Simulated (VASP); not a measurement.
Calculation: LDA (Ceperley-Alder, Perdew-Zunger), VASP's LDA PAW potentials (set 64) (plane waves; VASP).

A VASP calculation is set up with these files.

INCAR:
```
SYSTEM = Si
PREC = Accurate
ENCUT = 400
EDIFF = 1E-7
NELM = 100
ALGO = Normal
LREAL = .FALSE.
LASPH = .TRUE.
ISMEAR = 0
SIGMA = 0.05
LWAVE = .FALSE.
LCHARG = .FALSE.
IBRION = 6
NFREE = 2
POTIM = 0.015
NSW = 1
ISIF = 2
LPHON_DISPERSION = .TRUE.
```

POSCAR:
```
Si
1
  0.0000000000   8.2110450939   8.2110450939
  8.2110450939   0.0000000000   8.2110450939
  8.2110450939   8.2110450939   0.0000000000
Si
54
Direct
  0.0000000000   0.0000000000   0.0000000000
  0.0000000000   0.0000000000   0.3333333333
  0.0000000000   0.0000000000   0.6666666667
  0.0000000000   0.3333333333   0.0000000000
  0.0000000000   0.3333333333   0.3333333333
  0.0000000000   0.3333333333   0.6666666667
  0.0000000000   0.6666666667   0.0000000000
  0.0000000000   0.6666666667   0.3333333333
  0.0000000000   0.6666666667   0.6666666667
  0.3333333333   0.0000000000   0.0000000000
  0.3333333333   0.0000000000   0.3333333333
  0.3333333333   0.0000000000   0.6666666667
  0.3333333333   0.3333333333   0.0000000000
  0.3333333333   0.3333333333   0.3333333333
  0.3333333333   0.3333333333   0.6666666667
  0.3333333333   0.6666666667   0.0000000000
  0.3333333333   0.6666666667   0.3333333333
  0.3333333333   0.6666666667   0.6666666667
  0.6666666667   0.0000000000   0.0000000000
  0.6666666667   0.0000000000   0.3333333333
  0.6666666667   0.0000000000   0.6666666667
  0.6666666667   0.3333333333   0.0000000000
  0.6666666667   0.3333333333   0.3333333333
  0.6666666667   0.3333333333   0.6666666667
  0.6666666667   0.6666666667   0.0000000000
  0.6666666667   0.6666666667   0.3333333333
  0.6666666667   0.6666666667   0.6666666667
  0.0833333333   0.0833333333   0.0833333333
  0.0833333333   0.0833333333   0.4166666667
  0.0833333333   0.0833333333   0.7500000000
  0.0833333333   0.4166666667   0.0833333333
  0.0833333333   0.4166666667   0.4166666667
  0.0833333333   0.4166666667   0.7500000000
  0.0833333333   0.7500000000   0.0833333333
  0.0833333333   0.7500000000   0.4166666667
  0.0833333333   0.7500000000   0.7500000000
  0.4166666667   0.0833333333   0.0833333333
  0.4166666667   0.0833333333   0.4166666667
  0.4166666667   0.0833333333   0.7500000000
  0.4166666667   0.4166666667   0.0833333333
  0.4166666667   0.4166666667   0.4166666667
  0.4166666667   0.4166666667   0.7500000000
  0.4166666667   0.7500000000   0.0833333333
  0.4166666667   0.7500000000   0.4166666667
  0.4166666667   0.7500000000   0.7500000000
  0.7500000000   0.0833333333   0.0833333333
  0.7500000000   0.0833333333   0.4166666667
  0.7500000000   0.0833333333   0.7500000000
  0.7500000000   0.4166666667   0.0833333333
  0.7500000000   0.4166666667   0.4166666667
  0.7500000000   0.4166666667   0.7500000000
  0.7500000000   0.7500000000   0.0833333333
  0.7500000000   0.7500000000   0.4166666667
  0.7500000000   0.7500000000   0.7500000000
```

**KPOINTS**
```
Automatic mesh
0
Gamma
2 2 2
0 0 0
```

**QPOINTS**
```
k-points along high-symmetry lines
13
Line-mode
Cartesian
  0.000000   0.000000   0.000000 ! GAMMA
  0.000000   0.182681   0.000000 ! X

  0.000000   0.182681   0.000000 ! X
  0.045670   0.182681   0.045670 ! U

  0.137011   0.137011   0.000000 ! K
  0.000000   0.000000   0.000000 ! GAMMA

  0.000000   0.000000   0.000000 ! GAMMA
  0.091340   0.091340   0.091340 ! L

  0.091340   0.091340   0.091340 ! L
  0.091340   0.182681   0.000000 ! W

  0.091340   0.182681   0.000000 ! W
  0.000000   0.182681   0.000000 ! X
```

POTCAR, in this order: Si (LDA.64 set). Program: vasp_std.

The run wrote:

### OSZICAR
```
       N       E                     dE             d eps       ncg     rms          rms(c)
DAV:   1     0.467873346842E+03    0.46787E+03   -0.70273E+04   816   0.106E+03
DAV:   2    -0.273083665042E+03   -0.74096E+03   -0.70835E+03   992   0.172E+02
DAV:   3    -0.326050479137E+03   -0.52967E+02   -0.52215E+02  1000   0.415E+01
DAV:   4    -0.327396537286E+03   -0.13461E+01   -0.13384E+01  1008   0.820E+00
DAV:   5    -0.327438080709E+03   -0.41543E-01   -0.41484E-01  1000   0.133E+00    0.253E+01
DAV:   6    -0.322813473209E+03    0.46246E+01   -0.26004E+00   952   0.267E+00    0.152E+01
DAV:   7    -0.320661093025E+03    0.21524E+01   -0.53435E+00   880   0.383E+00    0.990E-01
DAV:   8    -0.320662500220E+03   -0.14072E-02   -0.33786E-01   936   0.120E+00    0.319E-01
DAV:   9    -0.320660832054E+03    0.16682E-02   -0.96859E-03   992   0.195E-01    0.308E-01
DAV:  10    -0.320661249836E+03   -0.41778E-03   -0.44131E-04   952   0.485E-02    0.125E-01
DAV:  11    -0.320661218463E+03    0.31372E-04   -0.17196E-04   944   0.264E-02    0.244E-02
DAV:  12    -0.320661219304E+03   -0.84052E-06   -0.54799E-06  1000   0.570E-03    0.110E-02
DAV:  13    -0.320661219532E+03   -0.22834E-06   -0.11750E-06   936   0.200E-03    0.803E-03
DAV:  14    -0.320661219473E+03    0.59747E-07   -0.14181E-07   568   0.770E-04
   1 F= -.32066122E+03 E0= -.32066122E+03  d E =-.176270E-10
 Found     1 degrees of freedom:
       N       E                     dE             d eps       ncg     rms          rms(c)
DAV:   1    -0.320659601777E+03    0.16178E-02   -0.54120E-02  1464   0.428E-01    0.121E-01
DAV:   2    -0.320659863935E+03   -0.26216E-03   -0.31683E-03  1672   0.110E-01    0.405E-02
DAV:   3    -0.320659834148E+03    0.29787E-04   -0.10274E-04  1608   0.223E-02    0.233E-02
DAV:   4    -0.320659826745E+03    0.74025E-05   -0.41675E-05  1608   0.116E-02    0.703E-03
DAV:   5    -0.320659826846E+03   -0.10070E-06   -0.51425E-06  1632   0.470E-03    0.556E-03
DAV:   6    -0.320659826852E+03   -0.60627E-08   -0.34705E-07  1392   0.127E-03
   2 F= -.32065983E+03 E0= -.32065983E+03  d E =-.803557E-15
       N       E                     dE             d eps       ncg     rms          rms(c)
DAV:   1    -0.320659185842E+03    0.64100E-03   -0.17648E-01  1408   0.722E-01    0.223E-01
DAV:   2    -0.320659954340E+03   -0.76850E-03   -0.10108E-02  1672   0.198E-01    0.783E-02
DAV:   3    -0.320659846105E+03    0.10824E-03   -0.39856E-04  1592   0.424E-02    0.420E-02
DAV:   4    -0.320659827066E+03    0.19038E-04   -0.13263E-04  1624   0.209E-02    0.144E-02
DAV:   5    -0.320659826993E+03    0.73705E-07   -0.12159E-05  1664   0.755E-03    0.984E-03
DAV:   6    -0.320659826937E+03    0.55816E-07   -0.10980E-06  1688   0.216E-03    0.485E-03
DAV:   7    -0.320659826804E+03    0.13292E-06   -0.37877E-07  1424   0.117E-03    0.216E-03
DAV:   8    -0.320659826808E+03   -0.43328E-08   -0.13074E-07  1024   0.666E-04
   3 F= -.32065983E+03 E0= -.32065983E+03  d E =-.220894E-10
```

OUTCAR:
```
------------------------ aborting loop because EDIFF is reached ----------------------------------------
  FORCE on cell =-STRESS in cart. coord.  units (eV):
  Direction    XX          YY          ZZ          XY          YZ          ZX
  --------------------------------------------------------------------------------------
  Total      -23.8184372    -23.8147578    -23.8147578     -0.0000000     -0.1221706      0.0000000
  in kB      -34.4666075    -34.4612831    -34.4612831     -0.0000000     -0.1767877      0.0000000
  external PRESSURE =     -34.4630579 kB  Pullay stress =       0.0000000 kB
  volume of cell :     1107.20
      direct lattice vectors                 reciprocal lattice vectors
     0.000000000  8.211045094  8.211045094    -0.060893588  0.060893588  0.060893588
     8.211045094  0.000000000  8.211045094     0.060893588 -0.060893588  0.060893588
     8.211045094  8.211045094  0.000000000     0.060893588  0.060893588 -0.060893588
 POSITION                                       TOTAL-FORCE (eV/Angst)
 -----------------------------------------------------------------------------------
     -0.01500      0.00000      0.00000         0.186028      0.000000      0.000000
      2.73702      2.73702      0.00000        -0.002569     -0.003161     -0.001052
      5.47403      5.47403      0.00000        -0.002577     -0.003164      0.001089
      2.73702      0.00000      2.73702        -0.002569     -0.001052     -0.003161
      5.47403      2.73702      2.73702        -0.000502     -0.000648     -0.000648
      8.21105      5.47403      2.73702         0.007828      0.001099     -0.001099
      5.47403      0.00000      5.47403        -0.002577      0.001089     -0.003164
      8.21105      2.73702      5.47403         0.007828     -0.001099      0.001099
     10.94806      5.47403      5.47403        -0.000474     -0.000684     -0.000684
      0.00000      2.73702      2.73702         0.007805      0.001046      0.001046
      2.73702      5.47403      2.73702        -0.000465     -0.000683      0.000683
      5.47403      8.21105      2.73702        -0.002577     -0.001089      0.003164
      2.73702      2.73702      5.47403        -0.000465      0.000683     -0.000683
      5.47403      5.47403      5.47403        -0.000502      0.000648      0.000648
      8.21105      8.21105      5.47403        -0.000574     -0.000001     -0.000062
      5.47403      2.73702      8.21105        -0.002577      0.003164     -0.001089
      8.21105      5.47403      8.21105        -0.000574     -0.000062     -0.000001
     10.94806      8.21105      8.21105        -0.000411      0.000000      0.000000
      0.00000      5.47403      5.47403         0.007805     -0.001046     -0.001046
      2.73702      8.21105      5.47403        -0.002569      0.001052      0.003161
      5.47403     10.94806      5.47403        -0.000498     -0.000652      0.000652
      2.73702      5.47403      8.21105        -0.002569      0.003161      0.001052
      5.47403      8.21105      8.21105        -0.000535      0.000000      0.000000
      8.21105     10.94806      8.21105        -0.000574      0.000062      0.000001
      5.47403      5.47403     10.94806        -0.000498      0.000652     -0.000652
      8.21105      8.21105     10.94806        -0.000574      0.000001      0.000062
     10.94806     10.94806     10.94806        -0.000474      0.000684      0.000684
      1.36851      1.36851      1.36851        -0.046276     -0.028621     -0.028621
      4.10552      4.10552      1.36851        -0.000394     -0.000029     -0.000069
      6.84254      6.84254      1.36851        -0.046936     -0.029828      0.029828
      4.10552      1.36851      4.10552        -0.000394     -0.000069     -0.000029
      6.84254      4.10552      4.10552        -0.004991      0.000000      0.000000
      9.57955      6.84254      4.10552         0.000762      0.000962      0.000637
      6.84254      1.36851      6.84254        -0.046936      0.029828     -0.029828
      9.57955      4.10552      6.84254         0.000762      0.000637      0.000962
     12.31657      6.84254      6.84254         0.000054      0.000630      0.000630
      1.36851      4.10552      4.10552        -0.005064      0.000000      0.000000
      4.10552      6.84254      4.10552        -0.000394      0.000069      0.000029
      6.84254      9.57955      4.10552         0.000747      0.000976     -0.000643
      4.10552      4.10552      6.84254        -0.000394      0.000029      0.000069
      6.84254      6.84254      6.84254         0.000451      0.000085      0.000085
      9.57955      9.57955      6.84254         0.000419      0.000053     -0.000053
      6.84254      4.10552      9.57955         0.000747     -0.000643      0.000976
      9.57955      6.84254      9.57955         0.000419     -0.000053      0.000053
     12.31657      9.57955      9.57955         0.000054     -0.000630     -0.000630
      1.36851      6.84254      6.84254        -0.046276      0.028621      0.028621
      4.10552      9.57955      6.84254         0.000055      0.000654     -0.000654
      6.84254     12.31657      6.84254         0.000747      0.000643     -0.000976
      4.10552      6.84254      9.57955         0.000055     -0.000654      0.000654
      6.84254      9.57955      9.57955         0.000451     -0.000085     -0.000085
      9.57955     12.31657      9.57955         0.000762     -0.000637     -0.000962
      6.84254      6.84254     12.31657         0.000747     -0.000976      0.000643
      9.57955      9.57955     12.31657         0.000762     -0.000962     -0.000637
     12.31657     12.31657     12.31657         0.000470      0.000000      0.000000
 -----------------------------------------------------------------------------------
    total drift:                                0.000012      0.000000      0.000000
  FREE ENERGIE OF THE ION-ELECTRON SYSTEM (eV)
  ---------------------------------------------------
  free  energy   TOTEN  =      -320.6598268084 eV

  energy  without entropy=     -320.6598268084  energy(sigma->0) =     -320.65982681
```
(Selected blocks of OUTCAR.)

The cell is a 3×3×3 supercell, built from Si (diamond) and held at a stretched volume for a series of phonons against volume, hence the negative pressure.
